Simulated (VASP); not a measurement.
A run of VASP 6.6.1:

The input INCAR:

```
PREC = Accurate
ENCUT = 520
EDIFF = 1E-7
ISMEAR = -1
SIGMA = 0.05
LREAL = False
LASPH = True
NELM = 100
ALGO = Normal
ISIF = 2
LWAVE = False
LCHARG = False
GGA = PE
NBANDS = 24
```

File KPOINTS:

```
regular mesh
0
Gamma
  8 8 5
```

Contents of POSCAR:

```
TlSnF
1.0
    3.6304507400      0.0000000000      0.0000000000
   -1.8152253700      3.1440625700      0.0000000000
    0.0000000000      0.0000000000      6.1444240300
Tl Sn F
1 1 1
Direct
    0.3333333300      0.6666666700      0.0076460600
    0.0000000000      0.0000000000      0.7577104000
    0.6666666700      0.3333333300      0.2346445500
```

Potentials or basis: VASP PAW PBE potentials, release 64 (Tl_d, Sn_d, F).

Command:

```bash
$ cat potpaw_PBE.64/Tl_d/POTCAR potpaw_PBE.64/Sn_d/POTCAR potpaw_PBE.64/F/POTCAR > POTCAR
$ mpirun -np 1 vasp_std > vasp.out
```

Hardware: 1 thread of Intel(R) Xeon(R) Platinum 8488C (Sapphire Rapids), with other jobs on the host.

Q: Estimate the wall time of this run.

A: Run time: 59 s on 1 thread of Intel(R) Xeon(R) Platinum 8488C (Sapphire Rapids), with other jobs on the host, peak memory 0.23 GiB. Counts: scf iterations 15, k points 40.
